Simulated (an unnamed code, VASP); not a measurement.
# SiSe2 (1T-SiSe2 monolayer) in two plane-wave programs

Wanted: the spread between two codes on one cell, functional and k mesh. Of the first pair: The structure shown is the start of the unnamed-code relaxation below; VASP solves that cell, so the two are compared at the walk's first step.

Method: plane waves, with VASP 6.6.1 beside it; PBE with D3(BJ), in the unnamed code.

### Step 1. The structure

The cell holds 3 atoms: 2 Se and 1 Si. Its edges and angles: a = 3.510 Å, b = 3.510 Å, c = 34.608 Å, α = 90.0°, β = 90.0°, γ = 120.0°. Vacuum lies along c.

### Step 2. The unnamed code: relaxation, PBE with D3(BJ)

The unnamed code runs on its default PAW (the set named soft_2) files.

The two programs are compared at the cell with which this relaxation starts, whose forces are those of its first step.

Contents of input.yaml:

```yaml
crystal:
  lattice:
    - [3.51, 0.0, 0.0]
    - [-1.755, 3.0397491673, 0.0]
    - [0.0, 0.0, 34.6080497768]
  atoms:
    - { symbol: Se, position: [0.6666666667, 0.3333333333, 0.4738781904] }
    - { symbol: Si, position: [0.0, 0.0, 0.5] }
    - { symbol: Se, position: [0.3333333333, 0.6666666667, 0.5261218096] }
  periodic: [true, true, false]
kpoints:
  mp_grid: { grid: [12, 12, 1] }
hamiltonian:
  xc: pbe
  dispersion: d3bj
scf:
  occupations: { method: fermi_dirac, width: 0.05 }
  convergence: { dr2_threshold: 1.0e-09 }
relax:
  f_tol: 0.004
  max_steps: 90
  cell: {}
output:
  write_potential: true
  write_density: true
  volumetric_format: npy
```

On the command line:

```bash
dft run input.yaml --threads 2 --pin off --max-ram 3072MiB --backend cpu --events-out ev --progress --plain --runs-dir out
```

Numbers of over 12 decimals in the logs are rounded to 6 here.

The program printed:

```text
Warning: relax.cell: scf.convergence.dr2_threshold = 1e-9 eV is looser than the 2.15161669007e-10 eV advised for a relaxation that steers and ends on the stress (1e-10 eV for each atom of the cell: 3, times the square of relax.cell.stress_2d_tol = 0.05 N/m over 11.8 Å (the atoms' height at the walk's start and 5 Å past either face), 4.234e-2 GPa, over a crystal's default 0.05). What an SCF threshold leaves in a stress goes as its square root, and in the free energy as the threshold itself, and one threshold admits the most on a small cell: [figures from the program's tests cut] Set scf.convergence.dr2_threshold to 2.15161669007e-10 eV or tighter. [rest of the remark cut]
Engine: dft, aarch64-unknown-linux-gnu
Pseudopotentials: kind: paw
Pseudopotential: Se, paw, valence charge 16, recommended cutoff 420 eV (normal), Se.paw
Pseudopotential: Si, paw, valence charge 4, recommended cutoff 420 eV (normal), Si.paw
Functional definition: PBE
  parameter kappa = 0.804
  parameter beta = 0.066725
  exchange = pbe_x(kappa = kappa, mu = beta*pi^2/3)
  correlation = pbe_c(beta = beta)
Crystal: 3 atoms, lattice volume = 369.251 Å³
Basis set: ecut = 420 eV, 7165 PW (Γ), exchange–correlation on 48×48×480 points (8 copies of the dense FFT grid, shifted against one another)
Bands: 22, of which v1, the nominal top of the filled ones, is band 18 counted from 1 (17 counted from 0)
Symmetry: 12 space group operations
Space group: P-3m1 (ITA 164), of the structure as read, at distance tolerance 7.2e-5 Å
k-points: 19 of 144
Non-local potential: Se, projectors of the file, l = 0: 2, l = 1: 2, l = 2: 3, l = 3: 1
Non-local potential: Si, projectors of the file, l = 0: 2, l = 1: 2, l = 2: 2
PAW form: soft (Blöchl's): semilocal exchange-correlation on the pseudo side does not see the compensation charge
PAW one-centre angular grid: Se, 590 points (default); XC on 64 Gauss nodes
PAW one-centre angular grid: Si, 110 points (default); XC on 64 Gauss nodes
Initial density: superposition of atomic densities (neutral atoms: chi_scale 0, normalization atom), corrected by the library's trained network
Initial wavefunctions: pseudopotential atomic-orbital guess
Functional: x = pbe(κ = 0.804, μ = 0.219515), c = pbe(β = 0.066725)
SCF iter   1: F=—  HF=-11572.080446 eV  |F-HF|=—  |Δ(HF+E_count)|=         —  Δρ=2.00e-3  dr2=1.48e-2  ethr=1.77e-3  ⟨swp⟩=13.4  Hψ=3204  notcnv=0
preconditioner: auto → Resta (q_TF=auto, 1.851 Å⁻¹)  ε∞=1.5  [insulator: Δε(μ)=1.000 eV  Ē_g=11.478 eV  σ=0.050 eV  W_gap=1.00  n_scr=20 (ndim 8)  ℏωp=7.7 eV  f_vac=0.828  D(μ)=0.00/eV (n_scr^D=0)  ε∞_Penn≈1.5  vacuum switching on, ρ_ref=9.6e-3 e/Å³]
SCF iter   2: F=—  HF=-11572.077105 eV  |F-HF|=—  |Δ(HF+E_count)|=   3.34e-3  Δρ=9.07e-4  dr2=2.09e-3  ethr=4.12e-5  ⟨swp⟩=4.3  Hψ=1178  notcnv=0
SCF iter   3: F=—  HF=-11572.078736 eV  |F-HF|=—  |Δ(HF+E_count)|=   1.63e-3  Δρ=3.02e-4  dr2=3.34e-4  ethr=5.82e-6  ⟨swp⟩=3.8  Hψ=816  notcnv=0
SCF iter   4: F=—  HF=-11572.078874 eV  |F-HF|=—  |Δ(HF+E_count)|=   1.38e-4  Δρ=6.08e-5  dr2=1.61e-5  ethr=9.28e-7  ⟨swp⟩=3.8  Hψ=936  notcnv=0
SCF iter   5: F=—  HF=-11572.078925 eV  |F-HF|=—  |Δ(HF+E_count)|=   5.16e-5  Δρ=1.87e-5  dr2=1.62e-6  ethr=4.46e-8  ⟨swp⟩=3.4  Hψ=933  notcnv=0
SCF iter   6: F=—  HF=-11572.078945 eV  |F-HF|=—  |Δ(HF+E_count)|=   1.98e-5  Δρ=4.79e-6  dr2=7.65e-8  ethr=4.49e-9  ⟨swp⟩=4.1  Hψ=1040  notcnv=0
SCF iter   7: F=—  HF=-11572.078945 eV  |F-HF|=—  |Δ(HF+E_count)|=   2.05e-7  Δρ=9.75e-7  dr2=2.48e-9  ethr=2.12e-10  ⟨swp⟩=3.4  Hψ=814  notcnv=0
SCF iter   8: F=-11572.078945 eV  HF=-11572.078945 eV  |F-HF|=3.84e-10  |Δ(HF+E_count)|=   1.32e-8  Δρ=1.85e-7  dr2=1.49e-10  ethr=2.78e-12  ⟨swp⟩=13.3  Hψ=3414  notcnv=0
SCF 1 converged in 8 iterations: F = -11572.078945 eV  dr2 = 1.49e-10
  greatest PAW one-centre occupation: 1.000 electrons in one spin orbital (limit 2), on the Se atom at site 2 (counted from 0), in its partial waves of l = 2
relax step   1: F+E_penalty+E_count = -11572.07894549 eV  Δ(F+E_penalty+E_count) = +0.000e0 eV  max|allowed force component| = 6.888e0 eV/Å  Δτ_max = 0.0000 Å  P = +23.715 N/m  Ω = 369.251 Å³  fix = [c, alpha, beta]  reactions: c +0.000 N/m  (8 SCF iters, accepted)
[...]
relax step   6: F+E_penalty+E_count = -11575.77840872 eV  Δ(F+E_penalty+E_count) = -3.999e-4 eV  max|allowed force component| = 4.509e-3 eV/Å  Δτ_max = 0.0055 Å  P = -0.024 N/m  Ω = 361.743 Å³  energy of the carried Pulay correction = +1.604e-4 eV  fix = [c, alpha, beta]  reactions: c -0.000 N/m  (6 SCF iters, accepted)
[...]
relax step   7: F+E_penalty+E_count = -11575.77841434 eV  Δ(F+E_penalty+E_count) = -5.622e-6 eV  max|allowed force component| = 4.429e-5 eV/Å  Δτ_max = 0.0002 Å  P = -0.001 N/m  Ω = 361.639 Å³  energy of the carried Pulay correction = +1.626e-4 eV  fix = [c, alpha, beta]  reactions: c -0.000 N/m  (5 SCF iters, accepted)
[...]
relax step   8: F+E_penalty+E_count = -11575.77831439 eV  Δ(F+E_penalty+E_count) = +9.995e-5 eV  max|allowed force component| = 7.299e-5 eV/Å  Δτ_max = 0.0000 Å  P = -0.006 N/m  Ω = 361.639 Å³  fix = [c, alpha, beta]  reactions: c -0.000 N/m  stress off target by 6.29e-3 N/m on what of the cell is left free  SCF on the basis re-selected at this cell (its energy is not comparable with the rows above)  (4 SCF iters)
basis re-selected at this cell: Δ(F+E_penalty+E_count) = +9.995e-5 eV, ΔP = -0.005 N/m vs the last step (what re-selecting the basis moved, of the pressure what is left beyond the Pulay correction that the steps carried, after the strain that the cell walked since its last selection, with what the two solves' SCF thresholds leave and, on support functions, any second-order correction that the steps lacked; it is no m [...]
WARN: The input density's exchange-correlation potential varies sharply where the density is thin. Do not read a vacuum level from v_tot or v_xc, or from such a field of the output density. On a cell that repeats whose density bears no net charge and no dipole along the vacuum's axis use v_es (v_loc + v_h of the components); under efield.dipole_correction with no amplitude use v_es + v_field, which holds any external [...]
SCF converged after 4 iterations
Free energy (F): -11575.778314 eV
Harris-Foulkes:  -11575.778314 eV  (|F-HF|=8.73e-10)
Internal energy: -11575.777899 eV  (E = F + TS)
E sigma→0 (E₀):  -11575.778107 eV
Entropy (-TS):   -0.000415 eV (-0.138 meV/atom)
Fermi energy:    -5.313656 eV
--- Per-component energies (eV) ---
  E_band       = -1233.544749
  E_kinetic    = 280.925341
  E_local      = -83413.626402  (includes V_loc(G=0)·N_el)
  E_nonlocal   = -1167.895970
  E_hartree    = 41437.996320
  E_xc         = -264.874527
  E_vxc        = -244.902834  (∫ρ·V_xc dr)
  E_paw        = -4334.840139  (= ΣΔE_a)
  E_vpaw       = 435.961959  (= ΣTr[D̂ρ^β])
  E_aug_tail   = -0.001215  (compensation charges beyond the density's cutoff)
  E_ewald      = 35887.360781
  E_disp       = -0.822088  (pairwise vdW)
  E_smearing   = -0.000415  (= −TS)
  E_closure    = 0.000000  (closes the sum)
  Σ components = -11575.778314   (vs F -11575.778314, Δ=0.00e0)
--- Forces (eV/Å), atoms counted from 1 ---
  atom   1  Se    -0.00000000     0.00000000    -0.00007299
  atom   2  Si    -0.00000000     0.00000000     0.00000000
  atom   3  Se     0.00000000    -0.00000000     0.00007299
  max |Σ_I F_I| component: 4.63e-18 eV/Å
--- 2D stress c σ (N/m, compression-positive) ---
       -0.006291       0.000000       0.000000
        0.000000      -0.006291       0.000000
        0.000000       0.000000      -0.000000
  P = ½ c Tr σ = -0.0063 N/m
--- Band table (eV; the first three rows and the last of 19) ---
  k-point 0: bands = [... 14 lower, -6.0619, -6.0619, -5.8811, -5.8811, -3.1888, -1.9655, -1.1915, -1.1915]
  k-point 1: bands = [... 14 lower, -7.0340, -6.5573, -6.2300, -5.6079, -2.6618, -1.6344, -1.1484, -1.0167]
  k-point 2: bands = [... 14 lower, -7.2565, -7.1806, -6.9604, -5.5736, -2.8082, -1.3955, -0.5448, -0.2393]
  k-point 18: bands = [... 14 lower, -10.4294, -10.0145, -6.8896, -6.8896, -3.5668, -0.0967, -0.0967, 0.9826]
  the weakly bound empty levels are not read free of the cell's end (no_gap_told)
--- Relaxed structure (7 steps of the walk, 7 accepted, 1 SCFs on fresh bases) ---
  F+E_penalty+E_count = -11575.77831439 eV   max|allowed force component| = 7.299e-5 eV/Å   (the final SCF, on the basis selected at the relaxed cell)
  cell:  # Å, volume = 361.6394 Å³
    - [3.473633, 0.0, 0]
    - [-1.736817, 3.008255, 0]
    - [0, 0, 34.6080497768]
  atoms:
    - { symbol: Se, position: [0.666667, 0.333333, 0.458465] }
    - { symbol: Si, position: [0, 0, 0.5] }
    - { symbol: Se, position: [0.333333, 0.666667, 0.541535] }
```

The job ended after 35 s (2 threads of Arm Neoverse V1, shared host; peak memory 0.59 GiB).

The column dr2 measures how far the density is from self-consistency, as an energy; F and HF (Harris–Foulkes) agree once it is small.

### Step 3. VASP: single point, PBE with D3(BJ), start cell, pair 1

The same cell, functional, mesh and smearing now go to VASP, with its own data sets.

Lines of VASP's logs that name or quote its potential files are left out.

Contents of INCAR:

```
SYSTEM = SiSe2
PREC = Accurate
ENCUT = 400
EDIFF = 1E-06
NELM = 120
ISMEAR = -1
SIGMA = 0.05
LREAL = .FALSE.
ALGO = Normal
GGA = PE
IVDW = 12
NBANDS = 14
LORBIT = 11
LWAVE = .FALSE.
LCHARG = .FALSE.
ISIF = 2
LDIPOL = .TRUE.
IDIPOL = 3
DIPOL = 0.5 0.5 0.5
LVHAR = .TRUE.
LASPH = .TRUE.
GGA_COMPAT = .FALSE.
EFERMI = MIDGAP
NELMDL = -8
```

Contents of POSCAR:

```
SiSe2
1.0
    3.5100000000      0.0000000000      0.0000000000
   -1.7550000000      3.0397490000      0.0000000000
    0.0000000000      0.0000000000     34.6080500000
Se Si
2 1
Direct
    0.6666667215      0.3333334430      0.4738781873
    0.3333332785      0.6666665570      0.5261218127
    0.0000000000      0.0000000000      0.5000000000
```

Contents of KPOINTS:

```
Automatic mesh
0
Gamma
12 12 1
0 0 0
```

The projector-augmented-wave data sets are Se and Si (PBE family, release 64).

On the command line:

```bash
mpirun -np 1 vasp_std
```

The program printed:

```text
[banner, memory and clock lines left out]
running    1 mpi-ranks, on    1 nodes
 distrk:  each k-point on    1 cores,    1 groups
 distr:  one band on    1 cores,    1 groups

 POSCAR found type information on POSCAR SeSi
 POSCAR found :  2 types and       3 ions
 LDA part: xc-table for (Slater+PW92), standard interpolation
 POSCAR, INCAR and KPOINTS ok, starting setup
 FFT: planning ... GRIDC
 FFT: planning ... GRID_SOFT
 FFT: planning ... GRID
 WAVECAR not read
 entering main loop
       N       E                     dE             d eps       ncg     rms          rms(c)
DAV:   1     0.130096955956E+03    0.13010E+03   -0.40738E+03   556   0.616E+02
DAV:   2     0.453788843368E+01   -0.12556E+03   -0.11402E+03   990   0.125E+02
DAV:   3    -0.958604906368E+01   -0.14124E+02   -0.13840E+02   704   0.593E+01
DAV:   4    -0.997003898074E+01   -0.38399E+00   -0.38151E+00   732   0.113E+01
DAV:   5    -0.997921553583E+01   -0.91766E-02   -0.91674E-02   712   0.175E+00
DAV:   6    -0.997953236699E+01   -0.31683E-03   -0.31680E-03   726   0.322E-01
DAV:   7    -0.997954644876E+01   -0.14082E-04   -0.14082E-04   756   0.589E-02
DAV:   8    -0.997954684553E+01   -0.39677E-06   -0.39699E-06   708   0.103E-02    0.103E+01
DAV:   9    -0.970815852820E+01    0.27139E+00   -0.23713E-01   688   0.303E+00    0.604E+00
DAV:  10    -0.962692229612E+01    0.81236E-01   -0.33287E-01   718   0.341E+00    0.631E-01
DAV:  11    -0.962291878738E+01    0.40035E-02   -0.31029E-02   700   0.121E+00    0.298E-01
DAV:  12    -0.962273726112E+01    0.18153E-03   -0.19272E-03   772   0.267E-01    0.158E-01
DAV:  13    -0.962239022728E+01    0.34703E-03   -0.61283E-04   706   0.162E-01    0.525E-02
DAV:  14    -0.962235919442E+01    0.31033E-04   -0.12304E-04   764   0.664E-02    0.466E-02
[...]
DAV:  18    -0.962282004046E+01   -0.10185E-03   -0.57771E-06   720   0.112E-02    0.287E-03
DAV:  19    -0.962285551563E+01   -0.35475E-04   -0.91441E-07   616   0.442E-03    0.200E-03
DAV:  20    -0.962289304748E+01   -0.37532E-04   -0.10879E-06   578   0.337E-03    0.229E-03
DAV:  21    -0.962291246109E+01   -0.19414E-04   -0.39915E-07   576   0.190E-03    0.182E-03
DAV:  22    -0.962291819726E+01   -0.57362E-05   -0.27675E-07   576   0.114E-03    0.741E-04
DAV:  23    -0.962292315591E+01   -0.49586E-05   -0.14960E-07   560   0.136E-03    0.103E-03
DAV:  24    -0.962292429635E+01   -0.11404E-05   -0.41467E-08   572   0.740E-04    0.197E-04
DAV:  25    -0.962292448952E+01   -0.19317E-06   -0.10107E-08   554   0.325E-04
   1 F= -.10502222E+02 E0= -.10502221E+02  d E =-.330956E-05
```

(Part 1 of 2 ends here.)

[Lines on the potential files, build, host, timing and source positions are cut from VASP's logs without a mark.]

[Logs are printed without paths, hosts, clocks, repeated set-up lines and the standing remarks that a program may print on its own settings, such as how far it seeks lower states.]

[Hosts, paths, dates, database ids (printed as entryN), source tags and the programs' standing remarks are cut or masked in the printed files.]

[VASP runs that did not converge can be left out without a line of their own.]
